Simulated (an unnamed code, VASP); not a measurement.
# Cross-check of Mo4CO (CO/Mo(110)) between VASP and the unnamed code, part 3 of 3

One calculation is typed for both programs; each brings its own data sets. How far apart do they land? Of the first pair: The structure shown is the start of the unnamed-code relaxation below; VASP solves that cell, so the two are compared at the walk's first step.

VASP 6.6.1 and the unnamed code.

So far. Step 5 (unnamed code: relaxation, RPBE): This is the run of step 2 again, met here at its other cell. Step 7 (Side by side): The forces differ by 236 meV/Å r.m.s., which is 86.1 % of the r.m.s. force of 0.275 eV/Å (both taken over all components). Where the cell holds vacuum, a pressure given here is an average over it and none of the material.

**8. VASP: single point, RPBE, pair 3**

Level of this step: RPBE, no spin polarisation; plane waves and PAW (Mo_sv, C, O) (VASP).

A single point takes one fixed geometry, so differences don't come from the geometry; what else differs is listed under the comparison. This pair takes another composition, Mo16CO, with 18 atoms.

Contents of INCAR:

```
SYSTEM = Mo16CO
PREC = Accurate
ENCUT = 520
EDIFF = 1E-06
NELM = 120
ISMEAR = -1
SIGMA = 0.1
LREAL = .FALSE.
ALGO = Normal
GGA = RP
NBANDS = 145
LASPH = .TRUE.
LORBIT = 11
LWAVE = .FALSE.
LCHARG = .FALSE.
ISIF = 2
LDIPOL = .TRUE.
IDIPOL = 3
DIPOL = 0.5 0.5 0.47
LVHAR = .TRUE.
GGA_COMPAT = .FALSE.
NELMDL = -8
KPAR = 4
```

Contents of POSCAR:

```
Mo16CO
1.0
    4.4547727214     -3.1500000000      0.0000000000
    4.4547727214      3.1500000000      0.0000000000
    0.0000000000      0.0000000000     27.4993094706
Mo C O
16 1 1
Direct
    0.0000000000      0.0000000000      0.3272809453
    0.2500000000      0.2500000000      0.4082788469
    0.0000000000      0.0000000000      0.4904323301
    0.2462453685      0.2462453685      0.5714886872
    0.0000000000      0.5000000000      0.3272809453
    0.2500000000      0.7500000000      0.4082788469
    0.0000000000      0.5000000000      0.4914094561
    0.2561761761      0.7438238239      0.5698969430
    0.5000000000      0.0000000000      0.3272809453
    0.7500000000      0.2500000000      0.4082788469
    0.5000000000      0.0000000000      0.4914094561
    0.7438238239      0.2561761761      0.5698969430
    0.5000000000      0.5000000000      0.3272809453
    0.7500000000      0.7500000000      0.4082788469
    0.5000000000      0.5000000000      0.4896064100
    0.7537546315      0.7537546315      0.5714886872
    0.0000000000      0.0000000000      0.6242835828
    0.0000000000      0.0000000000      0.6681844268
```

Contents of KPOINTS:

```
Automatic mesh
0
Gamma
6 6 1
0 0 0
```

Potentials, in the order of the species: Mo_sv, C and O (PBE family, release 64).

Launch:

```bash
> mpirun -np 4 vasp_std
```

Numbers of over 12 decimals in the logs are rounded to 6 here.

What it wrote:

```text
[banner, memory and clock lines left out]
running    4 mpi-ranks, on    1 nodes
[...]
|                                                                             |
|               ----> ADVICE to this user running VASP <----                  |
|                                                                             |
|     You have a (more or less) 'large supercell' and for larger cells it     |
|     might be more efficient to use real-space projection operators.         |
|     Therefore, try LREAL= Auto in the INCAR file.                           |
|     Mind: For very accurate calculation, you might also keep the            |
|     reciprocal projection scheme (i.e. LREAL=.FALSE.).                      |
|                                                                             |

 [... a notice as in an earlier step ...]

 LDA part: xc-table for (Slater+PW92), standard interpolation
 POSCAR, INCAR and KPOINTS ok, starting setup
[...]
entering main loop
       N       E                     dE             d eps       ncg     rms          rms(c)
DAV:   1     0.253705067025E+04    0.25371E+04   -0.14697E+05  4810   0.146E+03
DAV:   2    -0.783876698353E+02   -0.26154E+04   -0.25423E+04  4300   0.442E+02
DAV:   3    -0.181280259678E+03   -0.10289E+03   -0.97970E+02  4796   0.768E+01
DAV:   4    -0.185888330544E+03   -0.46081E+01   -0.44943E+01  4988   0.119E+01
[...]
DAV:  38    -0.172602461635E+03   -0.15313E-05   -0.63901E-08  2348   0.488E-04    0.964E-04
DAV:  39    -0.172602462822E+03   -0.11866E-05   -0.52674E-08  2340   0.393E-04    0.649E-04
DAV:  40    -0.172602463792E+03   -0.96999E-06   -0.55365E-08  2388   0.522E-04
   1 F= -.17260246E+03 E0= -.17236566E+03  d E =-.473606E+00
```

OUTCAR, selected parts (step 8):

```text
  Total       -5.8749833     -5.8715269     -2.2986038      0.0000000      0.0000000      0.0000000
  in kB      -12.1963345    -12.1891591     -4.7718503      0.0000000      0.0000000      0.0000000
  external PRESSURE =      -9.7191146 kB  Pullay stress =       0.0000000 kB

 POSITION                                       TOTAL-FORCE (eV/Angst)
 -----------------------------------------------------------------------------------
      0.00000      0.00000      9.00000         0.000000      0.000000      0.312107
      2.22739      0.00000     11.22739        -0.017515      0.000000     -0.442529
      0.00000      0.00000     13.48655         0.000000      0.000000      0.001087
      2.19393      0.00000     15.71554         0.008434      0.000000      0.022744
      2.22739      1.57500      9.00000         0.000000      0.000000      0.411556
      4.45477      1.57500     11.22739         0.000000     -0.041986     -0.332878
      2.22739      1.57500     13.51342         0.000000      0.000000     -0.000631
      4.45477      1.53609     15.67177         0.000000      0.001777      0.023000
      2.22739     -1.57500      9.00000         0.000000      0.000000      0.411556
      4.45477     -1.57500     11.22739         0.000000      0.041986     -0.332878
      2.22739     -1.57500     13.51342         0.000000      0.000000     -0.000631
      4.45477     -1.53609     15.67177         0.000000     -0.001777      0.023000
      4.45477      0.00000      9.00000         0.000000      0.000000      0.325722
      6.68216      0.00000     11.22739         0.017515      0.000000     -0.442529
[...]
-----------------------------------------------------------------------------------
    total drift:                                0.000000     -0.000000      0.000937

  FREE ENERGIE OF THE ION-ELECTRON SYSTEM (eV)
  ---------------------------------------------------
  free  energy   TOTEN  =      -172.6024637918 eV

  energy  without entropy=     -172.1288578446  energy(sigma->0) =     -172.36566082

[... 3 further parts left out ...]
[key lines of the parts left out:]
E-fermi :   0.9656
```

**9. The unnamed code: single point, RPBE, pair 3**

The same cell, functional, mesh and smearing now go to the unnamed code, which takes its cutoff from its data sets.

The cell is taken from a series of runs on this material, whose earlier steps may have relaxed, scaled, displaced or heated it; both programs get it as it stands.

Contents of input.yaml:

```yaml
crystal:
  lattice:
    - [4.4547727214, -3.15, 0.0]
    - [4.4547727214, 3.15, 0.0]
    - [0.0, 0.0, 27.4993094706]
  atoms:
    - { symbol: Mo, position: [0.0, 0.0, 0.3272809453] }
    - { symbol: Mo, position: [0.25, 0.25, 0.4082788469] }
    - { symbol: Mo, position: [0.0, 0.0, 0.4904323301] }
    - { symbol: Mo, position: [0.2462453685, 0.2462453685, 0.5714886872] }
    - { symbol: Mo, position: [0.0, 0.5, 0.3272809453] }
    - { symbol: Mo, position: [0.25, 0.75, 0.4082788469] }
    - { symbol: Mo, position: [0.0, 0.5, 0.4914094561] }
    - { symbol: Mo, position: [0.2561761761, 0.7438238239, 0.569896943] }
    - { symbol: Mo, position: [0.5, 0.0, 0.3272809453] }
    - { symbol: Mo, position: [0.75, 0.25, 0.4082788469] }
    - { symbol: Mo, position: [0.5, 0.0, 0.4914094561] }
    - { symbol: Mo, position: [0.7438238239, 0.2561761761, 0.569896943] }
    - { symbol: Mo, position: [0.5, 0.5, 0.3272809453] }
    - { symbol: Mo, position: [0.75, 0.75, 0.4082788469] }
    - { symbol: Mo, position: [0.5, 0.5, 0.48960641] }
    - { symbol: Mo, position: [0.7537546315, 0.7537546315, 0.5714886872] }
    - { symbol: C, position: [0.0, 0.0, 0.6242835828] }
    - { symbol: O, position: [0.0, 0.0, 0.6681844268] }
kpoints:
  mp_grid: { grid: [6, 6, 1] }
hamiltonian:
  xc: rpbe
scf:
  occupations: { method: fermi_dirac, width: 0.1 }
  convergence: { dr2_threshold: 1.0e-08 }
efield:
  axis: 3
  dipole_correction: true
  ramp_position: 0.97
  ramp_width: 0.06
output:
  write_potential: true
  write_density: true
  volumetric_format: npy
```

Launch:

```bash
> dft run input.yaml --threads 4 --pin off --max-ram 6144MiB --backend cpu --events-out ev --progress --plain --runs-dir out
```

What it wrote:

```text
[...]
Crystal: 18 atoms, lattice volume = 771.770 Å³
Basis set: ecut = 420 eV, 15107 PW (Γ)
Bands: 141, of which v1, the nominal top of the filled ones, is band 117 counted from 1 (116 counted from 0)
Symmetry: 4 space group operations
[...]
k-points: 13 of 36
[...]
k-point 0: bands = [... 113 lower, 4.2420, 4.2766, 4.6914, 4.6967, 4.7206, 4.7323, 4.8623, 4.9362, ... 20 higher]
  k-point 1: bands = [... 113 lower, 4.0368, 4.1438, 4.2975, 4.3862, 4.4112, 4.6031, 4.7671, 4.7736, ... 20 higher]
  k-point 2: bands = [... 113 lower, 3.3543, 3.4475, 3.4996, 3.6737, 3.9436, 4.2034, 4.2183, 4.4286, ... 20 higher]
  k-point 12: bands = [... 113 lower, 2.9258, 3.0505, 3.0563, 3.0625, 3.1061, 3.1888, 3.2899, 3.5684, ... 20 higher]
[key lines of the parts left out:]
SCF converged after 11 iterations
Free energy (F): -80220.797576 eV
Fermi energy:    3.751658 eV
Dipole field:    D = -0.042733 V/Å  (p = -0.182261 e·Å, saw-weighted, corrected)
Work function:   Φ+ = 5.6819 eV   Φ− = 4.5068 eV
```

Elapsed: 32 s, on 4 threads of Intel Xeon 6975P-C (Granite Rapids), shared host; peak memory 3 GiB.

**10. Side by side**

Compared:

| quantity | unnamed code | VASP | difference |
| --- | --- | --- | --- |
| work function, lower of the two faces (eV) | 4.51 | 4.50 | 0.00 |
| work function, higher of the two faces (eV) | 5.68 | 5.70 | -0.02 |

Where the cell holds vacuum, a pressure given here is an average over it and none of the material.

**11. Summary of results**

```json
{
  "r.m.s. force difference (single point, RPBE, start cell, pair 1)": "31 % of the r.m.s. force",
  "r.m.s. force difference (single point, RPBE, relaxed atoms in a fixed cell, pair 2)": "86 % of the r.m.s. force",
  "difference in work function, higher of the two faces (single point, RPBE, pair 3)": "-0.021 eV"
}
```

What this shows: The r.m.s. force difference is 86 % of the r.m.s. force (single point, RPBE, relaxed atoms in a fixed cell, pair 2), beyond the 3 % picked in this series as the mark of a large difference. What causes the difference of the single point, RPBE, start cell, pair 1 pair stays open here. What causes the difference of the single point, RPBE, relaxed atoms in a fixed cell, pair 2 pair stays open here. How closely two codes agree says nothing of how well the functional describes the real material.

[Lines on the potential files, build, host, timing and source positions are cut from VASP's logs without a mark.]

[Logs are printed without paths, hosts, clocks, repeated set-up lines and the standing remarks that a program may print on its own settings, such as how far it seeks lower states.]

[Hosts, paths, dates, database ids (printed as entryN), source tags and the programs' standing remarks are cut or masked in the printed files.]

[VASP runs that did not converge can be left out without a line of their own.]
